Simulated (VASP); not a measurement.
Input:

```xyz
4
Lattice="1.5397 -2.6669 0.0000 1.5397 2.6669 0.0000 0.0000 0.0000 9.9215" Properties=species:S:1:pos:R:3 pbc="T T T"
La     0.0000     0.0000     4.9608
La     0.0000     0.0000     0.0000
La     1.5397     0.8890     2.4804
La     1.5397    -0.8890     7.4411
```

Computed with LDA (Ceperley-Alder, Perdew-Zunger), VASP's LDA PAW potentials (set 64) (plane waves; VASP). Settings: 500 eV cut-off, 11×11×3 Γ-centred mesh, first-order Methfessel-Paxton smearing of 0.10 eV, potentials La.

Energy and stress use the plane-wave basis of the starting cell.

Task: The ions, cell shape and volume at an external pressure of 45.0 GPa are relaxed. Which structure does the run end with?

Result: 
```xyz
4
Lattice="1.4822 -2.5673 0.0000 1.4822 2.5673 0.0000 0.0000 0.0000 9.7906" Properties=species:S:1:pos:R:3 pbc="T T T"
La     0.0000     0.0000     4.8953
La     0.0000     0.0000     0.0000
La     1.4822     0.8558     2.4476
La     1.4822    -0.8558     7.3429
```
Space group P6_3/mmc (194), at a tolerance of 0.03 Å.

Task: How do energy and volume change from the first to the last step?

Result: The energy (σ→0) changes by +389.0 meV/atom and the volume by -8.6 %, in 9 ionic steps.

| step | E(σ→0) (eV) | max force (eV/Å) | pressure (GPa) | volume (Å³) |
|---|---|---|---|---|
| 1 | -19.3309 | 0.000 | 29.69 | 81.48 |
| 2 | -11.2219 | 0.000 | 116.82 | 60.60 |
| 3 | -17.9256 | 0.000 | 43.27 | 75.13 |
| 4 | -17.7804 | 0.000 | 44.92 | 74.60 |
| 5 | -17.7431 | 0.000 | 45.31 | 74.46 |
| 6 | -17.6674 | 0.000 | 46.10 | 74.18 |
| 7 | -17.7193 | 0.000 | 45.59 | 74.31 |
| 8 | -17.8812 | 0.000 | 43.80 | 74.89 |
| 9 | -17.7748 | 0.000 | 45.00 | 74.51 |

The compound is La in the dhcp structure. This run relaxes it under an external pressure of 45 GPa. Symmetry was kept, so distortions that lower it aren't found.
